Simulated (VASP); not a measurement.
OSZICAR of a VASP run on Na$_{2}$S (antifluorite):

### OSZICAR
```
       N       E                     dE             d eps       ncg     rms          rms(c)
DAV:   1     0.143799999115E+03    0.14380E+03   -0.10448E+04   280   0.145E+03
DAV:   2     0.845746488568E+00   -0.14295E+03   -0.14077E+03   304   0.367E+02
DAV:   3    -0.101163402941E+02   -0.10962E+02   -0.10914E+02   352   0.984E+01
DAV:   4    -0.103103370933E+02   -0.19400E+00   -0.19384E+00   346   0.146E+01
DAV:   5    -0.103141706078E+02   -0.38335E-02   -0.38334E-02   358   0.202E+00    0.416E+00
DAV:   6    -0.945272194466E+01    0.86145E+00   -0.18579E+00   302   0.603E+00    0.352E+00
DAV:   7    -0.940489602888E+01    0.47826E-01   -0.28128E-01   310   0.272E+00    0.230E+00
DAV:   8    -0.942813691086E+01   -0.23241E-01   -0.32988E-02   280   0.157E+00    0.702E-01
DAV:   9    -0.942826712671E+01   -0.13022E-03   -0.97410E-04   376   0.281E-01    0.475E-01
DAV:  10    -0.943245096859E+01   -0.41838E-02   -0.75971E-03   280   0.513E-01    0.997E-02
DAV:  11    -0.943294863076E+01   -0.49766E-03   -0.99067E-04   292   0.183E-01    0.225E-02
DAV:  12    -0.943299456589E+01   -0.45935E-04   -0.20657E-04   286   0.819E-02    0.162E-02
DAV:  13    -0.943300246329E+01   -0.78974E-05   -0.32381E-05   304   0.356E-02    0.126E-02
DAV:  14    -0.943300300878E+01   -0.54550E-06   -0.27909E-06   276   0.123E-02
   1 F= -.94330030E+01 E0= -.94330030E+01  d E =-.943300E+01
```

Problem. Which electronic solver shows in the log?

Solution. It is blocked Davidson (ALGO = Normal, or the opening steps of other solvers). The INCAR had ALGO = Normal.

Problem. Can the final energy be trusted as converged?

Solution. The calculation finished and met its thresholds. It stopped with EDIFF = 1E-6, NELM = 100, NSW = 60 and EDIFFG = -0.02 after 1 ionic step (RPBE GGA, plane waves, VASP's PBE PAW potentials (set 64)).

The compound is Na2S in the antifluorite structure. It was relaxed first, which changed the volume by +6 %. The start is the result of an earlier pass.
